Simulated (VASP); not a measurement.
All values below come from PBE GGA, VASP's PBE PAW potentials (set 64) (plane waves; VASP 6.6.1).

The input files of a VASP run:

File KPOINTS:
```
Automatic mesh
0
Gamma
1 1 1
0 0 0
```

**INCAR**
```
SYSTEM=Y28N26
PREC=Normal; ENCUT=400; LREAL=Auto
LASPH=.TRUE.; ISYM=0
EDIFF=1E-5; NELM=100; NELMIN=4
ALGO=Fast; LMAXMIX=4
ISMEAR=0; SIGMA=0.05
GGA=PE
IBRION=2; NSW=60; ISIF=2
EDIFFG=-0.03
LWAVE=.FALSE.; LCHARG=.FALSE.
```

POSCAR:
```
Y28N26
1
   -0.0000000000     7.3545818831     7.3545818831
    7.3545818831    -0.0000000000     7.3545818831
    7.3545818831     7.3545818831    -0.0000000000
Y N
28 26
Direct
  0.0000000000   0.0000000000   0.0000000000
  1.0000000000   1.0000000000   0.3333330000
  1.0000000000   1.0000000000   0.6666670000
  0.0000000000   0.3333330000   0.0000000000
  1.0000000000   0.3333330000   0.3333330000
  1.0000000000   0.3333330000   0.6666670000
  0.0000000000   0.6666670000   0.0000000000
  1.0000000000   0.6666670000   0.3333330000
  1.0000000000   0.6666670000   0.6666670000
  0.3333330000   0.0000000000   0.0000000000
  0.3333330000   1.0000000000   0.3333330000
  0.3333330000   1.0000000000   0.6666670000
  0.3333330000   0.3333330000   0.0000000000
  0.3333330000   0.3333330000   0.3333330000
  0.4989430000   0.4980810000   0.5006720000
  0.3309240000   0.3319260000   0.6640130000
  0.3333330000   0.6666670000   0.0000000000
  0.3321530000   0.6647820000   0.3315780000
  0.3315680000   0.6705790000   0.6628750000
  0.6666670000   0.0000000000   0.0000000000
  0.6666670000   1.0000000000   0.3333330000
  0.6666670000   1.0000000000   0.6666670000
  0.6666670000   0.3333330000   0.0000000000
  0.6689920000   0.3364500000   0.3362930000
  0.6649380000   0.3353270000   0.6677200000
  0.6666670000   0.6666670000   0.0000000000
  0.6665410000   0.6704960000   0.3355610000
  0.6666670000   0.6666670000   0.6666670000
  0.1666670000   0.1666670000   0.1666670000
  0.1666670000   0.1666670000   0.5000000000
  0.1666670000   0.1666670000   0.8333330000
  0.1666670000   0.5000000000   0.1666670000
  0.1666670000   0.5000000000   0.5000000000
  0.1666670000   0.5000000000   0.8333330000
  0.1666670000   0.8333330000   0.1666670000
  0.1666670000   0.8333330000   0.5000000000
  0.1666670000   0.8333330000   0.8333330000
  0.5000000000   0.1666670000   0.1666670000
  0.5000000000   0.1666670000   0.5000000000
  0.5000000000   0.1666670000   0.8333330000
  0.5000000000   0.5000000000   0.1666670000
  0.5000000000   0.5000000000   0.8333330000
  0.5000000000   0.8333330000   0.1666670000
  0.5000000000   0.8333330000   0.5000000000
  0.5000000000   0.8333330000   0.8333330000
  0.8333330000   0.1666670000   0.1666670000
  0.8333330000   0.1666670000   0.5000000000
  0.8333330000   0.1666670000   0.8333330000
  0.8333330000   0.5000000000   0.1666670000
  0.8333330000   0.5000000000   0.5000000000
  0.8333330000   0.5000000000   0.8333330000
  0.8333330000   0.8333330000   0.1666670000
  0.8333330000   0.8333330000   0.5000000000
  0.8333330000   0.8333330000   0.8333330000
```

POTCAR, in this order: Y_sv N (PBE.64 set). Program: vasp_gam.

The run wrote:

**OSZICAR**
```
...
RMM:   8    -0.476962580443E+03   -0.14163E-04   -0.17201E-04   723   0.160E-02    0.424E-03
RMM:   9    -0.476962583528E+03   -0.30852E-05   -0.50505E-05   557   0.103E-02
  40 F= -.47696258E+03 E0= -.47696258E+03  d E =-.102690E-01
       N       E                     dE             d eps       ncg     rms          rms(c)
DAV:   1    -0.476957064195E+03    0.55162E-02   -0.28927E+00   616   0.368E+00    0.129E+00
RMM:   2    -0.476963748348E+03   -0.66842E-02   -0.81667E-02   618   0.556E-01    0.774E-01
RMM:   3    -0.476963756178E+03   -0.78296E-05   -0.10035E-02   761   0.197E-01    0.187E-01
RMM:   4    -0.476964082521E+03   -0.32634E-03   -0.37285E-03   904   0.928E-02    0.544E-02
RMM:   5    -0.476964202604E+03   -0.12008E-03   -0.12363E-03   866   0.451E-02    0.416E-02
RMM:   6    -0.476964238976E+03   -0.36372E-04   -0.39595E-04   839   0.252E-02    0.262E-02
RMM:   7    -0.476964256128E+03   -0.17152E-04   -0.16746E-04   684   0.157E-02    0.747E-03
RMM:   8    -0.476964258813E+03   -0.26854E-05   -0.45027E-05   532   0.105E-02
  41 F= -.47696426E+03 E0= -.47696426E+03  d E =-.119442E-01
       N       E                     dE             d eps       ncg     rms          rms(c)
DAV:   1    -0.476960027072E+03    0.42291E-02   -0.43015E+00   572   0.449E+00    0.151E+00
RMM:   2    -0.476969740700E+03   -0.97136E-02   -0.11835E-01   614   0.673E-01    0.904E-01
RMM:   3    -0.476969809000E+03   -0.68300E-04   -0.15117E-02   761   0.240E-01    0.227E-01
RMM:   4    -0.476970263846E+03   -0.45485E-03   -0.52405E-03   904   0.111E-01    0.625E-02
RMM:   5    -0.476970437747E+03   -0.17390E-03   -0.17399E-03   886   0.533E-02    0.456E-02
RMM:   6    -0.476970492000E+03   -0.54253E-04   -0.55728E-04   850   0.296E-02    0.293E-02
RMM:   7    -0.476970516842E+03   -0.24843E-04   -0.23917E-04   712   0.186E-02    0.723E-03
RMM:   8    -0.476970521242E+03   -0.43998E-05   -0.69868E-05   644   0.119E-02
  42 F= -.47697052E+03 E0= -.47697052E+03  d E =-.626243E-02
       N       E                     dE             d eps       ncg     rms          rms(c)
DAV:   1    -0.476966392233E+03    0.41246E-02   -0.22635E+00   584   0.326E+00    0.110E+00
RMM:   2    -0.476971538398E+03   -0.51462E-02   -0.62675E-02   616   0.489E-01    0.661E-01
RMM:   3    -0.476971566702E+03   -0.28303E-04   -0.78898E-03   758   0.174E-01    0.166E-01
RMM:   4    -0.476971822974E+03   -0.25627E-03   -0.29357E-03   894   0.824E-02    0.464E-02
RMM:   5    -0.476971920442E+03   -0.97467E-04   -0.99487E-04   855   0.400E-02    0.341E-02
RMM:   6    -0.476971950054E+03   -0.29612E-04   -0.31746E-04   831   0.226E-02    0.220E-02
RMM:   7    -0.476971962779E+03   -0.12726E-04   -0.12665E-04   656   0.141E-02    0.539E-03
RMM:   8    -0.476971964861E+03   -0.20818E-05   -0.36718E-05   495   0.971E-03
  43 F= -.47697196E+03 E0= -.47697196E+03  d E =-.770605E-02
       N       E                     dE             d eps       ncg     rms          rms(c)
DAV:   1    -0.476972157271E+03   -0.19449E-03   -0.16771E+00   592   0.280E+00    0.909E-01
RMM:   2    -0.476975808367E+03   -0.36511E-02   -0.44911E-02   610   0.419E-01    0.543E-01
RMM:   3    -0.476975921436E+03   -0.11307E-03   -0.63035E-03   772   0.150E-01    0.153E-01
RMM:   4    -0.476976069257E+03   -0.14782E-03   -0.18521E-03   894   0.678E-02    0.394E-02
RMM:   5    -0.476976134507E+03   -0.65249E-04   -0.67767E-04   839   0.332E-02    0.334E-02
RMM:   6    -0.476976154156E+03   -0.19649E-04   -0.21405E-04   813   0.188E-02    0.182E-02
RMM:   7    -0.476976163535E+03   -0.93787E-05   -0.86576E-05   605   0.120E-02
  44 F= -.47697616E+03 E0= -.47697616E+03  d E =-.419867E-02
       N       E                     dE             d eps       ncg     rms          rms(c)
DAV:   1    -0.476973726644E+03    0.24275E-02   -0.15597E+00   576   0.270E+00    0.877E-01
RMM:   2    -0.476977144516E+03   -0.34179E-02   -0.42061E-02   614   0.405E-01    0.524E-01
RMM:   3    -0.476977250734E+03   -0.10622E-03   -0.59333E-03   776   0.146E-01    0.148E-01
RMM:   4    -0.476977396101E+03   -0.14537E-03   -0.18092E-03   898   0.665E-02    0.385E-02
RMM:   5    -0.476977460964E+03   -0.64863E-04   -0.66892E-04   838   0.328E-02    0.326E-02
RMM:   6    -0.476977479882E+03   -0.18918E-04   -0.20812E-04   814   0.187E-02    0.181E-02
RMM:   7    -0.476977489116E+03   -0.92336E-05   -0.84890E-05   619   0.119E-02
  45 F= -.47697749E+03 E0= -.47697749E+03  d E =-.552425E-02
       N       E                     dE             d eps       ncg     rms          rms(c)
DAV:   1    -0.476976370553E+03    0.11093E-02   -0.14982E+00   576   0.260E+00    0.806E-01
RMM:   2    -0.476979130985E+03   -0.27604E-02   -0.35270E-02   609   0.372E-01    0.476E-01
RMM:   3    -0.476979240932E+03   -0.10995E-03   -0.54643E-03   764   0.136E-01    0.146E-01
RMM:   4    -0.476979349406E+03   -0.10847E-03   -0.14591E-03   873   0.605E-02    0.424E-02
RMM:   5    -0.476979396802E+03   -0.47396E-04   -0.55558E-04   840   0.299E-02    0.314E-02
RMM:   6    -0.476979412115E+03   -0.15313E-04   -0.18137E-04   792   0.167E-02    0.174E-02
RMM:   7    -0.476979418080E+03   -0.59653E-05   -0.62069E-05   538   0.107E-02
  46 F= -.47697942E+03 E0= -.47697942E+03  d E =-.192896E-02
       N       E                     dE             d eps       ncg     rms          rms(c)
DAV:   1    -0.476979321601E+03    0.90514E-04   -0.70553E-02   632   0.563E-01    0.176E-01
RMM:   2    -0.476979458130E+03   -0.13653E-03   -0.17362E-03   620   0.818E-02    0.104E-01
RMM:   3    -0.476979466489E+03   -0.83589E-05   -0.29579E-04   759   0.308E-02    0.326E-02
RMM:   4    -0.476979473874E+03   -0.73843E-05   -0.94697E-05   778   0.145E-02
  47 F= -.47697947E+03 E0= -.47697947E+03  d E =-.198476E-02
       N       E                     dE             d eps       ncg     rms          rms(c)
DAV:   1    -0.476978241209E+03    0.12253E-02   -0.12756E+00   584   0.235E+00    0.695E-01
RMM:   2    -0.476980435784E+03   -0.21946E-02   -0.27923E-02   613   0.328E-01    0.406E-01
RMM:   3    -0.476980512330E+03   -0.76545E-04   -0.44102E-03   760   0.121E-01    0.123E-01
RMM:   4    -0.476980606803E+03   -0.94473E-04   -0.12076E-03   875   0.536E-02    0.340E-02
RMM:   5    -0.476980646443E+03   -0.39640E-04   -0.43820E-04   809   0.261E-02    0.258E-02
RMM:   6    -0.476980658725E+03   -0.12283E-04   -0.14938E-04   726   0.148E-02    0.148E-02
RMM:   7    -0.476980661403E+03   -0.26779E-05   -0.39026E-05   498   0.971E-03
  48 F= -.47698066E+03 E0= -.47698066E+03  d E =-.118753E-02
       N       E                     dE             d eps       ncg     rms          rms(c)
DAV:   1    -0.476980590764E+03    0.67962E-04   -0.52743E-02   616   0.478E-01    0.142E-01
RMM:   2    -0.476980686284E+03   -0.95520E-04   -0.12100E-03   621   0.678E-02    0.829E-02
RMM:   3    -0.476980692703E+03   -0.64199E-05   -0.22163E-04   757   0.259E-02    0.259E-02
RMM:   4    -0.476980699140E+03   -0.64363E-05   -0.77367E-05   637   0.121E-02
  49 F= -.47698070E+03 E0= -.47698070E+03  d E =-.122527E-02
       N       E                     dE             d eps       ncg     rms          rms(c)
DAV:   1    -0.476979763367E+03    0.92934E-03   -0.81748E-01   584   0.191E+00    0.584E-01
RMM:   2    -0.476981399133E+03   -0.16358E-02   -0.20223E-02   614   0.277E-01    0.343E-01
RMM:   3    -0.476981432009E+03   -0.32876E-04   -0.28523E-03   762   0.996E-02    0.962E-02
RMM:   4    -0.476981502272E+03   -0.70262E-04   -0.86449E-04   868   0.454E-02    0.253E-02
RMM:   5    -0.476981533627E+03   -0.31356E-04   -0.31902E-04   784   0.222E-02    0.182E-02
RMM:   6    -0.476981542128E+03   -0.85007E-05   -0.10273E-04   601   0.125E-02    0.114E-02
RMM:   7    -0.476981543522E+03   -0.13935E-05   -0.34040E-05   487   0.911E-03
  50 F= -.47698154E+03 E0= -.47698154E+03  d E =-.844382E-03
```

### OUTCAR
```
------------------------ aborting loop because EDIFF is reached ----------------------------------------
  FORCE on cell =-STRESS in cart. coord.  units (eV):
  Direction    XX          YY          ZZ          XY          YZ          ZX
  --------------------------------------------------------------------------------------
  Total       -1.6710826      7.0260224      7.2246231     -0.0444659      0.2960654      0.1869771
  in kB       -3.3651509     14.1486876     14.5486206     -0.0895435      0.5962031      0.3765260
  external PRESSURE =       8.4440524 kB  Pullay stress =       0.0000000 kB
  volume of cell :      795.62
      direct lattice vectors                 reciprocal lattice vectors
     0.000000000  7.354581883  7.354581883    -0.067984830  0.067984830  0.067984830
     7.354581883  0.000000000  7.354581883     0.067984830 -0.067984830  0.067984830
     7.354581883  7.354581883  0.000000000     0.067984830  0.067984830 -0.067984830
 POSITION                                       TOTAL-FORCE (eV/Angst)
 -----------------------------------------------------------------------------------
      7.35462     14.70107      7.36086         0.001412      0.008878      0.004182
      2.46691      2.43966      0.06364        -0.004411      0.006675      0.004401
      4.89853      4.86640      0.06225        -0.005286      0.004111     -0.002701
      9.82629     14.64793      9.84258        -0.001429     -0.005841      0.004896
      4.92165      9.73327      9.86233         0.000411      0.002787     -0.004344
      7.37550     12.21790      9.84438         0.004766      0.000949      0.012173
     12.23898     14.64406     12.26757         0.009784     -0.002087     -0.006427
      7.34652      2.43707      4.91681         0.025042      0.003923      0.001284
      9.80222      4.84631      4.97137         0.016751      0.005296     -0.003138
      7.36305      9.78744      2.49496         0.016481     -0.001513     -0.009447
      2.46735      4.84550      2.50898        -0.003911     -0.001846      0.005967
      4.89925      7.29164      2.48783         0.000722     -0.001348     -0.004721
      9.78759      9.72985      4.97739         0.010967      0.010747     -0.003170
      4.91825      4.84695      4.97697         0.005540      0.001607     -0.009971
      7.35287      7.35340      7.35267        -0.005404      0.013130     -0.001778
      7.34980      7.32145      4.67084         0.008475     -0.003875      0.005332
     12.23830      9.79661      7.41937         0.021666      0.000117     -0.003135
      7.36574      4.66176      7.38909        -0.000893     -0.018819      0.004035
     10.04397      7.32452      7.38243         0.005372      0.000198      0.005685
      7.36111     12.21303      4.92148         0.014756      0.011164     -0.006432
      2.46665      7.29024      4.91482        -0.000310     -0.003618     -0.009692
      4.90484      9.73520      4.97563         0.022648     -0.000264     -0.010041
      9.82519     12.22039      7.41587         0.004255      0.001075     -0.000410
      4.66489      7.32780      7.38286        -0.001837     -0.009710     -0.004031
      7.35146     10.03665      7.38694         0.012048     -0.007022     -0.000056
     12.28966     12.20581      9.85919        -0.003379     -0.003436      0.001773
      7.36814      7.31970     10.04650        -0.005458     -0.010737      0.008424
      9.80656      9.73674      9.86230         0.009542     -0.001824      0.004406
      2.43260      2.51497      2.36953        -0.006347     -0.004442     -0.003000
      4.87563      4.97815      2.37409         0.001658      0.005743     -0.002325
      7.33921      7.37672      2.46765         0.011300     -0.002582      0.003232
      4.93318      2.52307      4.82596        -0.027834      0.007229      0.005722
      7.35250      4.91074      4.86865        -0.004791      0.007925     -0.001132
      9.83408      7.41596      4.87280        -0.008828      0.005927     -0.003889
      7.36336      2.44661      7.32700        -0.011227      0.007750      0.002507
      9.80265      4.91377      7.29478         0.007099     -0.012837      0.003030
     12.25486      7.36957      7.33709        -0.010562     -0.000271      0.005924
      2.44005      4.98489      4.84301        -0.013166      0.002475     -0.007443
      4.89934      7.41532      4.87113        -0.017686      0.003091      0.003846
      7.36998      9.85486      4.85056        -0.016011      0.008805      0.004207
      4.88084      4.91032      7.29556        -0.003248      0.007178      0.003127
      9.83041      9.83799      7.29037        -0.001395     -0.005388      0.004268
      7.33157      4.91467      9.79610         0.006863     -0.008948      0.002416
      9.80167      7.41458      9.79854        -0.001974     -0.001856     -0.003795
     12.25762      9.87294      9.71914        -0.015617     -0.006949      0.004715
      2.45633      7.37298      7.33786         0.007659     -0.004224     -0.001049
      4.89586      9.83502      7.29103        -0.010364      0.004975      0.001155
      7.34332     12.24050      7.33269        -0.001029     -0.005718      0.001405
      4.87800      7.41192      9.79624         0.001688      0.000856      0.001810
      7.34877      9.84070      9.79429        -0.004299     -0.005570      0.003391
      9.76350     12.33513      9.73360        -0.002428     -0.013221     -0.010670
      7.36476      7.37943     12.26118         0.000200      0.003606     -0.002001
      9.82342      9.87881     12.18386        -0.021088      0.002445     -0.001173
     12.26475     12.33918     12.19096        -0.016893      0.005283      0.002660
 -----------------------------------------------------------------------------------
    total drift:                                0.011506     -0.014969      0.017184
  FREE ENERGIE OF THE ION-ELECTRON SYSTEM (eV)
  ---------------------------------------------------
  free  energy   TOTEN  =      -476.9815435217 eV

  energy  without entropy=     -476.9815435217  energy(sigma->0) =     -476.98154352

 reached required accuracy - stopping structural energy minimisation
```
(Selected blocks of OUTCAR.)

File CONTCAR:
```
Y28N26
   1.00000000000000
     0.0000000000000000    7.3545818830999998    7.3545818830999998
     7.3545818830999998    0.0000000000000000    7.3545818830999998
     7.3545818830999998    7.3545818830999998    0.0000000000000000
  Y               N
    28    26
Direct
     0.9998740402398902    0.0009795537432957    0.9990252857548317
     0.0024739127839835    0.0061791157202584    0.3292456922694502
     0.0020479858301101    0.0064164633428885    0.6596350992275504
     0.9969444051798049    0.3413482432820035    0.9947295740705673
     0.9976065137005357    0.3433717629839182    0.3258229979847441
     0.9984789367559167    0.3400586339924746    0.6627853140291170
     0.9975175423281814    0.6705003251116196    0.9936302529052077
     0.0005000384900341    0.6680363645134080    0.3308677680507582
     0.0010510506373888    0.6749048932745784    0.6579002553944323
     0.3344405422551254    0.0047979362610094    0.9963540421314823
     0.3322507384347608    0.0088947227608596    0.3265897823798598
     0.3317804478441940    0.0064888321856743    0.6596610517883807
     0.3344614666779956    0.3423123529126628    0.9885023390411383
     0.3335111356771403    0.3432058063307096    0.3255266209063506
     0.4999060662474929    0.4998337407749370    0.4999336466292246
     0.3156189531491793    0.3194740095102153    0.6798756295532991
     0.3384063901623934    0.6704023107870803    0.9936357546411761
     0.3185162559965402    0.6861761019245854    0.3153414548849009
     0.3170121207248497    0.6867737243011135    0.6789008124260000
     0.6644434251745948    0.0047290743094800    0.9961587609631583
     0.6620638378267233    0.0062025136357055    0.3291869412935467
     0.6666588864127393    0.0098763395374302    0.6570336279887927
     0.6670034062996075    0.3413295204838736    0.9945984168926217
     0.6829602271338462    0.3208843563614701    0.3133984976474117
     0.6847523398949951    0.3196471679518059    0.6799281253155087
     0.6645745263115431    0.6759763110674489    0.9950450547081308
     0.6797165397621583    0.6863032896619015    0.3155405475838362
     0.6657401240878686    0.6752332899757510    0.6581613554234217
     0.1666926153710368    0.1554917387378526    0.1752674488164581
     0.1683717637764687    0.1544319187429923    0.5085057927352415
     0.1703129845026082    0.1652118871652901    0.8326975303121608
     0.1642412621117809    0.4919427277743368    0.1788194015512046
     0.1649924027734224    0.4969968427413362    0.5027195026170250
     0.1668809899304869    0.4956723497348284    0.8414639674751836
     0.1638604303442440    0.8323893555123051    0.1688048384297265
     0.1635655467822802    0.8283036435150204    0.5045586991769502
     0.1666855741748519    0.8309364051903745    0.8353529321333341
     0.5022620049540432    0.1562406143924182    0.1755324633366954
     0.5022114525846575    0.1601142909329395    0.5060473834027357
     0.4986987244686321    0.1608301614700369    0.8412633427244449
     0.4979914383110673    0.4939830430485420    0.1696624373579002
     0.4961495278405988    0.4951189288320137    0.8415191964055102
     0.5016734243358713    0.8302987192294315    0.1665719855612441
     0.5038665241264242    0.8284376803235100    0.5042916161511640
     0.4986323166518321    0.8228762122032506    0.8437875579445188
     0.8331208178385623    0.1646056202479125    0.1693810671132102
     0.8314671587285400    0.1598914940077516    0.5057973429616015
     0.8314458077844630    0.1655776099003821    0.8328904649719799
     0.8382630793054673    0.4937280265508789    0.1695326092301639
     0.8352769504403889    0.4964498313779504    0.5027602782850887
     0.8365686719125880    0.4869054325736968    0.8406349651011231
     0.8345720245366883    0.8325769621630739    0.1688066700121839
     0.8320830231401023    0.8245522888303088    0.5111349068625201
     0.8338606272533015    0.8237404581034145    0.8438928974457302
```

At this cut-off the stress carries a Pulay error, which pulls relaxed volumes low. The supercell is sampled at Γ alone, which is coarse: total energies, pressure and levels can be off, energies of defects by several tenths of an eV.

The cell is a supercell with a defect, built from a database entry that may be metastable or hypothetical: Y_N. The run is not spin-polarised, so no state with unpaired spins was tried.
